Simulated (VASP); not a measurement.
Consider the following.

```
BSi64
1.0
   10.93707     0.00000     0.00000
    0.00000    10.93707     0.00000
    0.00000     0.00000    10.93707
Si B
64 1
Cartesian
  5.46854   0.00000   0.00000
  6.83567   1.36713   1.36713
  8.20281   2.73427   0.00000
  9.56994   4.10140   1.36713
  8.20281   0.00000   2.73427
  9.56994   1.36713   4.10140
  0.00000   0.00000   0.00000
  1.36713   1.36713   1.36713
  2.73427   2.73427   0.00000
  4.12891   4.10631   1.33273
  5.46854   5.46854   0.00000
  6.83567   6.83567   1.36713
  8.20281   8.20281   0.00000
  9.56994   9.56994   1.36713
  2.73427   0.00000   2.73427
  4.13568   1.37775   4.09691
  5.48891   2.78378   2.74804
  6.78717   4.06511   4.11604
  8.20281   5.46854   2.73427
  9.56994   6.83567   4.10140
  5.46854   0.00000   5.46854
  6.83567   1.36713   6.83567
  8.20281   2.73427   5.46854
  9.56994   4.10140   6.83567
  8.20281   0.00000   8.20281
  9.56994   1.36713   9.56994
  0.00000   5.46854   0.00000
  1.36713   6.83567   1.36713
  2.73427   8.20281   0.00000
  4.10140   9.56994   1.36713
  0.00000   2.73427   2.73427
  1.37390   4.10249   4.10208
  2.73018   5.47294   2.74198
  4.05461   6.80530   4.07753
  5.46854   8.20281   2.73427
  6.83567   9.56994   4.10140
  0.00000   0.00000   5.46854
  1.36713   1.36713   6.83567
  2.68620   2.69514   5.44289
  4.13710   4.05212   6.79787
  5.44748   5.47255   5.42969
  6.83567   6.83567   6.83567
  8.20281   8.20281   5.46854
  9.56994   9.56994   6.83567
  2.73427   0.00000   8.20281
  4.10140   1.36713   9.56994
  5.46854   2.73427   8.20281
  6.83567   4.10140   9.56994
  8.20281   5.46854   8.20281
  9.56994   6.83567   9.56994
  0.00000   8.20281   2.73427
  1.36713   9.56994   4.10140
  0.00000   5.46854   5.46854
  1.36713   6.83567   6.83567
  2.73427   8.20281   5.46854
  4.10140   9.56994   6.83567
  0.00000   2.73427   8.20281
  1.36713   4.10140   9.56994
  2.73427   5.46854   8.20281
  4.10140   6.83567   9.56994
  5.46854   8.20281   8.20281
  6.83567   9.56994   9.56994
  0.00000   8.20281   8.20281
  1.36713   9.56994   9.56994
  4.07947   4.08325   4.12822
```
Cell charge -2.

The numbers are results of PBE GGA, VASP's PBE PAW potentials (set 64) (plane waves; VASP), not measurements. Run with PREC = Normal, LREAL = Auto, ISYM = 0, NELECT = 261.0, EDIFF = 1E-5, 400 eV cut-off, 1×1×1 Γ-centred mesh, Gaussian smearing of 0.050 eV, potentials Si B. Starting moments (MAGMOM): 65*0.0154. The cell's moment is fixed (NUPDOWN = 1).

At this cut-off the stress carries a Pulay error, which pulls relaxed volumes low. The cell is charged, with a uniform compensating background. The supercell is sampled at Γ alone, which is coarse: total energies, pressure and levels can be off, energies of defects by several tenths of an eV.

### Question
The ions are relaxed. What does this cell relax into?

### Answer

```
BSi64
1.0
   10.93707     0.00000     0.00000
    0.00000    10.93707     0.00000
    0.00000     0.00000    10.93707
Si B
64 1
Direct
  0.50035   0.00003   0.99975
  0.62385   0.12612   0.12493
  0.74921   0.25007   0.99904
  0.87304   0.37674   0.12287
  0.74865   0.00070   0.24991
  0.87482   0.12521   0.37471
  0.99975   0.00178   0.99931
  0.12380   0.12761   0.12424
  0.24777   0.25160   0.99759
  0.37177   0.37720   0.12195
  0.49820   0.50106   0.99845
  0.62247   0.62584   0.12431
  0.74825   0.75022   0.99951
  0.87351   0.87641   0.12395
  0.24947   0.00320   0.24963
  0.38111   0.12677   0.38054
  0.49466   0.25604   0.25009
  0.62244   0.37034   0.37947
  0.74718   0.50030   0.24932
  0.87292   0.62671   0.37288
  0.50170   0.99698   0.50195
  0.62404   0.12543   0.62458
  0.75062   0.24872   0.50100
  0.87499   0.37502   0.62431
  0.74944   0.00056   0.74935
  0.87520   0.12619   0.87358
  0.99945   0.50081   0.99801
  0.12376   0.62616   0.12346
  0.24849   0.75142   0.99836
  0.37334   0.87671   0.12388
  0.99688   0.25172   0.24793
  0.11923   0.37903   0.37114
  0.24828   0.50090   0.24895
  0.37133   0.62843   0.37223
  0.49807   0.75199   0.24856
  0.62449   0.87440   0.37447
  0.00038   0.00104   0.49929
  0.12653   0.12659   0.62251
  0.24863   0.25781   0.49148
  0.38115   0.36896   0.62263
  0.49415   0.49992   0.49307
  0.62365   0.62451   0.62329
  0.74893   0.75050   0.49937
  0.87467   0.87585   0.62374
  0.24983   0.00083   0.74889
  0.37441   0.12441   0.87606
  0.50157   0.24783   0.75299
  0.62447   0.37514   0.87573
  0.74854   0.49957   0.74903
  0.87368   0.62530   0.87371
  0.99882   0.75148   0.24830
  0.12361   0.87714   0.37292
  0.99697   0.50239   0.49823
  0.12372   0.62595   0.62273
  0.24748   0.75243   0.49815
  0.37456   0.87357   0.62532
  0.00101   0.25040   0.74806
  0.12432   0.37645   0.87208
  0.25004   0.50000   0.74619
  0.37346   0.62548   0.87340
  0.50035   0.74955   0.74982
  0.62446   0.87531   0.87434
  0.99941   0.75072   0.74863
  0.12409   0.87653   0.87356
  0.43357   0.31187   0.43803
```
Cell charge -2. The cell ends with 1.00 μB, on the first 30 sites 0.00 0.00 0.00 0.00 0.00 0.00 0.00 0.00 0.00 0.00 0.00 0.00 0.00 0.00 0.00 0.01 0.00 0.00 0.00 0.00 0.00 0.00 0.00 0.01 0.00 0.00 0.00 0.00 0.00 0.00 μB.

### Question
How much energy does the relaxation gain?

### Answer
The energy (σ→0) changes by -22.1 meV/atom, in 40 ionic steps. The first 25 are listed; the last step ends at -332.3064 eV with a largest force of 0.028 eV/Å.

```
step  E(σ→0) (eV)  max force (eV/Å)  pressure (GPa)  volume (Å³)
----  -----------  ----------------  --------------  -----------
1       -330.8725             0.976            2.81      1308.29
2       -331.0519             0.454            2.81      1308.29
3       -331.0550             0.457            2.82      1308.29
4       -331.0912             0.553            2.82      1308.29
5       -331.1234             0.594            2.84      1308.29
6       -331.1492             0.619            2.83      1308.29
7       -331.1962             0.633            2.84      1308.29
8       -331.2413             0.719            2.83      1308.29
9       -331.3544             0.932            2.82      1308.29
10      -331.4401             1.046            2.87      1308.29
11      -331.4432             1.062            2.86      1308.29
12      -331.4699             1.061            2.86      1308.29
13      -331.5395             1.043            2.88      1308.29
14      -331.5837             1.238            2.96      1308.29
15      -331.6775             1.299            2.97      1308.29
16      -331.8110             1.535            3.02      1308.29
17      -331.9254             0.952            2.98      1308.29
18      -332.0107             0.685            2.95      1308.29
19      -332.0125             0.823            2.94      1308.29
20      -332.0642             0.594            2.94      1308.29
21      -332.1143             0.500            2.96      1308.29
22      -332.1568             0.393            2.95      1308.29
23      -332.2029             0.293            2.94      1308.29
24      -332.2339             0.205            2.92      1308.29
25      -332.2420             0.200            2.90      1308.29
```

The cell is a supercell with a defect, built from Si (diamond): B_i, charge -2. The near-zero site moments suggest that the unpaired electron sits in a conduction-band-like state spread over the cell, not on the defect, so this is probably no true doubly negative defect state.
